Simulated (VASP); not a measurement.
Computed with PBEsol GGA, VASP's PBE PAW potentials (set 64) (plane waves; VASP).

The input files of a VASP run:

File KPOINTS:
```
Automatic mesh
0
G
14 14 14
0 0 0
```

File POSCAR:
```
NbC
1
    0.0000000000     2.2574406958     2.2240795032
    2.2240795032     0.0000000000     2.2240795032
    2.2240795032     2.2574406958     0.0000000000
Nb C
1 1
Direct
  0.0000000000   0.0000000000   0.0000000000
  0.5000000000   0.5000000000   0.5000000000
```

INCAR:
```
# general
SYSTEM =NbC
PREC   =Accurate
ENCUT  =600
LREAL  =.FALSE.
LASPH  =.TRUE.

# electronic loop
EDIFF  =1E-7
NELM   =100
ALGO   =Normal
LMAXMIX=4

# smearing
ISMEAR =1
SIGMA  =0.1

# functional
GGA    =PS

# ions
ISIF   =2

# output
LWAVE  =.FALSE.
LCHARG =.FALSE.
```

POTCAR, in this order: Nb_sv C (PBE.64 set). Program: vasp_std.

The resulting files:

### OUTCAR
```
 ion  position               nearest neighbor table
   1  0.000  0.000  0.000-   2 2.22   2 2.22   2 2.22   2 2.22   2 2.26   2 2.26
   2  0.500  0.500  0.500-   1 2.22   1 2.22   1 2.22   1 2.22   1 2.26   1 2.26
  LATTYP: Found a body centered tetragonal cell.
 ALAT       =     3.1453233972
 C/A-ratio  =     1.4354267658
 Subroutine PRICEL returns:
 Original cell was already a primitive cell.
 Subroutine GETGRP returns: Found 16 space group operations
The static configuration has the point symmetry D_4h.
The dynamic configuration has the point symmetry D_4h.
 Subroutine INISYM returns: Found 16 space group operations
 Subroutine IBZKPT returns following result:
 Found    244 irreducible k-points:

 Following reciprocal coordinates:
            Coordinates               Weight
  0.000000  0.000000  0.000000      1.000000
  0.071429  0.000000 -0.000000      8.000000
  0.142857  0.000000 -0.000000      8.000000
  0.214286  0.000000 -0.000000      8.000000
  0.285714  0.000000  0.000000      8.000000
  0.357143  0.000000 -0.000000      8.000000
  0.428571  0.000000 -0.000000      8.000000
  0.500000  0.000000  0.000000      4.000000
  0.071429  0.071429  0.000000      4.000000
  0.142857  0.071429 -0.000000     16.000000
  0.214286  0.071429  0.000000     16.000000
  0.285714  0.071429  0.000000     16.000000
  0.357143  0.071429  0.000000     16.000000
  0.428571  0.071429  0.000000     16.000000
  0.500000  0.071429 -0.000000     16.000000
 -0.428571  0.071429  0.000000     16.000000
 -0.357143  0.071429  0.000000     16.000000
 -0.285714  0.071429  0.000000     16.000000
 -0.214286  0.071429  0.000000     16.000000
 -0.142857  0.071429  0.000000     16.000000
 -0.071429  0.071429  0.000000      8.000000
  0.142857  0.142857  0.000000      4.000000
  0.214286  0.142857  0.000000     16.000000
  0.285714  0.142857  0.000000     16.000000
  0.357143  0.142857 -0.000000     16.000000
  0.428571  0.142857  0.000000     16.000000
  0.500000  0.142857 -0.000000     16.000000
 -0.428571  0.142857  0.000000     16.000000
 -0.357143  0.142857  0.000000     16.000000
 -0.285714  0.142857  0.000000     16.000000
 -0.214286  0.142857  0.000000     16.000000
 -0.142857  0.142857  0.000000      8.000000
  0.214286  0.214286  0.000000      4.000000
  0.285714  0.214286  0.000000     16.000000
  0.357143  0.214286 -0.000000     16.000000
  0.428571  0.214286 -0.000000     16.000000
  0.500000  0.214286  0.000000     16.000000
 -0.428571  0.214286  0.000000     16.000000
 -0.357143  0.214286  0.000000     16.000000
 -0.285714  0.214286  0.000000     16.000000
   k-points           NKPTS =    244   k-points in BZ     NKDIM =    244   number of bands    NBANDS=     12
   number of dos      NEDOS =    301   number of ions     NIONS =      2
   total plane-waves  NPLWV =  21952
   dimension x,y,z NGX =    28 NGY =   28 NGZ =   28
   dimension x,y,z NGXF=    56 NGYF=   56 NGZF=   56
   ions per type =               1   1
   PREC   = accura    normal or accurate (medium, high low for compatibility)
   ISTART =      0    job   : 0-new  1-cont  2-samecut
   ICHARG =      2    charge: 1-file 2-atom 10-const
   ISPIN  =      1    spin polarized calculation?
   LNONCOLLINEAR =      F non collinear calculations
   LSORBIT =      F    spin-orbit coupling
   INIWAV =      1    electr: 0-lowe 1-rand  2-diag
   ENCUT  =  600.0 eV  44.10 Ry    6.64 a.u.   6.33  6.28  6.33*2*pi/ulx,y,z
   NELM   =    100;   NELMIN=  2; NELMDL= -5     # of ELM steps
   EDIFF  = 0.1E-06   stopping-criterion for ELM
   LREAL  =      F    real-space projection
   NLSPLINE    = F    spline interpolate recip. space projectors
...
```

### OSZICAR
```
       N       E                     dE             d eps       ncg     rms          rms(c)
DAV:   1     0.164780175594E+03    0.16478E+03   -0.10046E+04  5864   0.158E+03
DAV:   2    -0.143020312619E+02   -0.17908E+03   -0.17168E+03  6564   0.526E+02
DAV:   3    -0.247363105339E+02   -0.10434E+02   -0.99226E+01  8464   0.102E+02
DAV:   4    -0.254125028213E+02   -0.67619E+00   -0.67212E+00  9008   0.262E+01
DAV:   5    -0.254418995426E+02   -0.29397E-01   -0.27597E-01  8872   0.440E+00    0.130E+01
DAV:   6    -0.219883592077E+02    0.34535E+01   -0.18026E+01  9136   0.378E+01    0.390E+00
DAV:   7    -0.218613734432E+02    0.12699E+00   -0.70138E-01  8020   0.903E+00    0.232E+00
DAV:   8    -0.218514277263E+02    0.99457E-02   -0.12965E-01  7212   0.360E+00    0.503E-01
DAV:   9    -0.218493435144E+02    0.20842E-02   -0.24036E-02  8540   0.112E+00    0.303E-01
DAV:  10    -0.218494385093E+02   -0.94995E-04   -0.12995E-03  8072   0.465E-01    0.947E-02
DAV:  11    -0.218493608337E+02    0.77676E-04   -0.56922E-04  8020   0.182E-01    0.254E-02
DAV:  12    -0.218493608029E+02    0.30781E-07   -0.30978E-05  8608   0.722E-02    0.629E-03
DAV:  13    -0.218493604433E+02    0.35967E-06   -0.28595E-06  7656   0.142E-02    0.336E-03
DAV:  14    -0.218493605905E+02   -0.14719E-06   -0.27267E-07  7132   0.981E-03    0.153E-03
DAV:  15    -0.218493605607E+02    0.29797E-07   -0.67760E-08  4460   0.281E-03
   1 F= -.21849361E+02 E0= -.21849345E+02  d E =-.468514E-04
```

OUTCAR:
```
------------------------ aborting loop because EDIFF is reached ----------------------------------------
  FORCE on cell =-STRESS in cart. coord.  units (eV):
  Direction    XX          YY          ZZ          XY          YZ          ZX
  --------------------------------------------------------------------------------------
  Total       -0.2812540     -1.3628239     -0.2812540      0.0000000      0.0000000      0.0000000
  in kB      -20.1772673    -97.7694903    -20.1772673      0.0000000      0.0000000      0.0000000
  external PRESSURE =     -46.0413416 kB  Pullay stress =       0.0000000 kB
  volume of cell :       22.33
      direct lattice vectors                 reciprocal lattice vectors
     0.000000000  2.257440696  2.224079503    -0.224812107  0.221489761  0.224812107
     2.224079503  0.000000000  2.224079503     0.224812107 -0.221489761  0.224812107
     2.224079503  2.257440696  0.000000000     0.224812107  0.221489761 -0.224812107
  FREE ENERGIE OF THE ION-ELECTRON SYSTEM (eV)
  ---------------------------------------------------
  free  energy   TOTEN  =       -21.8493605607 eV

  energy  without entropy=      -21.8493137093  energy(sigma->0) =      -21.84934494
```
(Selected blocks of OUTCAR.)

**OUTCAR**
```
 val. band max:       12.5198670062   @ k =   0.5000   0.2143   0.0000

 cond. band min:      12.5225818524   @ k =  -0.4286   0.2857   0.0000


 Fermi energy:        12.5215106997

 k-point     1 :       0.0000    0.0000    0.0000
  band No.  band energies     occupation
      1     -43.1746      2.00000
      2     -18.9169      2.00000
      3     -18.9092      2.00000
      4     -18.9092      2.00000
      5      -0.9744      2.00000
      6      11.0201      2.00000
      7      11.1803      2.00000
      8      11.1803      2.00000
      9      12.1937      2.00004
     10      12.2755      2.00276
     11      12.2755      2.00276
     12      12.7142     -0.02012

 k-point     2 :       0.0714    0.0000   -0.0000
  band No.  band energies     occupation
      1     -43.1693      2.00000
      2     -18.9570      2.00000
      3     -18.9188      2.00000
      4     -18.9129      2.00000
      5      -0.8436      2.00000
      6      10.5486      2.00000
      7      10.8254      2.00000
      8      10.9377      2.00000
      9      11.5943      2.00000
     10      11.6468      2.00000
     11      12.5666      0.31597
     12      13.8523     -0.00000

 k-point     3 :       0.1429    0.0000   -0.0000
  band No.  band energies     occupation
      1     -43.1544      2.00000
      2     -19.0813      2.00000
      3     -18.9321      2.00000
      4     -18.9232      2.00000
      5      -0.4670      2.00000
      6       9.5007      2.00000
      7       9.8918      2.00000
      8       9.9762      2.00000
      9      11.7949      2.00000
     10      11.8440      2.00000
     11      12.9806     -0.00000
     12      15.3391      0.00000

 k-point     4 :       0.2143    0.0000   -0.0000
  band No.  band energies     occupation
      1     -43.1328      2.00000
      2     -19.2569      2.00000
      3     -18.9509      2.00000
      4     -18.9380      2.00000
      5       0.1129      2.00000
      6       8.3477      2.00000
...
```

The compound is NbC in the rock salt structure. This cell was strained or had an atom moved on purpose. The electron count is odd and the run is not spin-polarised, which forces a metal. VASP warned that the highest band is occupied, so more bands are needed.
